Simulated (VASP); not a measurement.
Consider the following.

```xyz
1
Lattice="-2.1481 2.1481 2.1481 2.1481 -2.1481 2.1481 2.1481 2.1481 -2.1481" Properties=species:S:1:pos:R:3 pbc="T T T"
Eu     0.0000     0.0000     0.0000
```

Computed with PBEsol GGA, VASP's PBE PAW potentials (set 64) (plane waves; VASP). Numerical set-up: 480 eV cut-off, 12×12×12 Γ-centred mesh, first-order Methfessel-Paxton smearing of 0.10 eV, potentials Eu_2.

The 4f electrons are frozen in the core of the lanthanide potential, so 4f levels and their magnetism are missing. Energy and stress use the plane-wave basis of the starting cell.

The ions, cell shape and volume at an external pressure of 20.0 GPa are relaxed. Give the cell that the relaxation ends in.

```xyz
1
Lattice="-1.7086 1.7086 1.7086 1.7086 -1.7086 1.7086 1.7086 1.7086 -1.7086" Properties=species:S:1:pos:R:3 pbc="T T T"
Eu     0.0000     0.0000     0.0000
```
Space group Im-3m (229), at a tolerance of 0.03 Å.

How do energy and volume change from the first to the last step?

The energy (σ→0) changes by +850.1 meV/atom and the volume by -49.7 %, in 3 ionic steps.

The compound is Eu in the bcc structure. This run relaxes it under an external pressure of 20 GPa, at which real europium is no longer bcc: it turns hexagonal close-packed at a lower pressure. Symmetry was kept, so distortions that lower it aren't found.
